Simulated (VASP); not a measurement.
VASP runs on Zn$_{7}$Tc (space group Fm-3m) share one base input (PBEsol GGA, plane waves, VASP's PBE PAW potentials (set 64)) and change the settings named in each case.

File POSCAR:
```
Zn7Tc
1
    0.0000000000     3.8229100000     3.8229100000
    3.8229100000     0.0000000000     3.8229100000
    3.8229100000     3.8229100000     0.0000000000
Zn Tc
7 1
Direct
  0.5000000000   0.0000000000   0.0000000000
  0.5000000000   0.0000000000   0.5000000000
  0.0000000000   0.5000000000   0.5000000000
  0.0000000000   0.5000000000   0.0000000000
  0.5000000000   0.5000000000   0.0000000000
  0.0000000000   0.0000000000   0.5000000000
  0.5000000000   0.5000000000   0.5000000000
  0.0000000000   0.0000000000   0.0000000000
```

### KPOINTS
```
Regular mesh
0
G
6 6 6
```

INCAR:
```
SYSTEM  =  Zn7Tc
PREC  =  Accurate; ENCUT  =  300; LREAL  =  .FALSE.
LASPH  =  .TRUE.
EDIFF  =  1E-6; NELM  =  100; ALGO  =  Normal
LMAXMIX  =  4
ISMEAR  =  -1; SIGMA  =  0.1
GGA  =  PS
ISIF  =  2
LWAVE  =  .FALSE.; LCHARG  =  .FALSE.
```

POTCAR, in this order: Zn Tc_pv (PBE.64 set). Program: vasp_std.

```tsv
change	E(σ→0) (eV/atom)	pressure (GPa)	−TS (eV)
base run	-2.8462	-1.85	-0.0668
GGA removed, POTCAR Zn Tc_pv (LDA.64 set)	-3.1579	-6.06	-0.0665
GGA_COMPAT = .FALSE., LNONCOLLINEAR = .TRUE., LSORBIT = .TRUE., MAGMOM = 0.0 0.0 0.0 0.0 0.0 0.0 0.0 0.0 0.0 0.0 0.0 0.0 0.0 0.0 0.0 0.0 0.0 0.0 0.0 0.0 0.0 0.0 0.0 0.0, program vasp_ncl	-2.8622	-1.84	-0.0671
KPOINTS 2×2×2 Γ-centred mesh	-2.9864	-3.05	-0.0650
```
 Energies of different potentials or functionals have different zeros.  At 300 eV the pressure can carry a Pulay error.

Left out are runs that ran out of time, are held back, or changed the cell or the kind of run, fixed moments of cells without a moment, rows past the twelfth, gaps on odd meshes, pressures of charged cells and columns that move by less than the noise.

The structure comes from a computed database's Zn7Tc entry (Fm-3m); how it stands against other phases isn't given here. The cell was not relaxed at this level.
